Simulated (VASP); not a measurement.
Given:

```xyz
2
Lattice="1.7952 -3.1094 0.0000 1.7952 3.1094 0.0000 0.0000 0.0000 5.6526" Properties=species:S:1:pos:R:3 pbc="T T T"
Gd     1.7952     1.0365     1.4131
Gd     1.7952    -1.0365     4.2394
```

Computed with rev-vdW-DF2, VASP's PBE PAW potentials (set 64) (plane waves; VASP). Settings: 520 eV cut-off, 13×13×7 Γ-centred mesh, tetrahedra with Blöchl corrections, potentials Gd_3.

The 4f electrons are frozen in the core of the lanthanide potential, so the 4f levels and their magnetism are missing. The run was not spin-polarized, whereas real Gd is a ferromagnet at low temperature. Only 13 bands were computed, so the empty states are incomplete well above the Fermi level, and the table stops before that.

Tabulate the total density of states (states/eV per cell) against energy (eV; zero at the valence-band maximum or, without a gap, the Fermi level).

| E (eV) | DOS (states/eV) |
|---|---|
| -9.92 | 0.00 |
| -9.54 | 0.00 |
| -9.26 | 0.00 |
| -8.89 | 0.00 |
| -8.51 | 0.00 |
| -8.23 | 0.00 |
| -7.86 | 0.00 |
| -7.48 | 0.00 |
| -7.20 | 0.00 |
| -6.83 | 0.00 |
| -6.45 | 0.00 |
| -6.17 | 0.00 |
| -5.79 | 0.00 |
| -5.42 | 0.00 |
| -5.14 | 0.00 |
| -4.76 | 0.01 |
| -4.39 | 0.13 |
| -4.11 | 0.19 |
| -3.73 | 0.26 |
| -3.35 | 0.37 |
| -3.07 | 0.42 |
| -2.70 | 0.59 |
| -2.32 | 0.88 |
| -2.04 | 2.13 |
| -1.67 | 2.08 |
| -1.29 | 2.45 |
| -1.01 | 2.48 |
| -0.64 | 1.62 |
| -0.26 | 2.87 |
| 0.02 | 3.35 |
| 0.40 | 1.39 |
| 0.77 | 1.42 |
Within 2 eV below the Fermi level the largest weight inside VASP's projection spheres is Gd d, then Gd p.

The compound is Gd in the hcp structure. It was relaxed first.
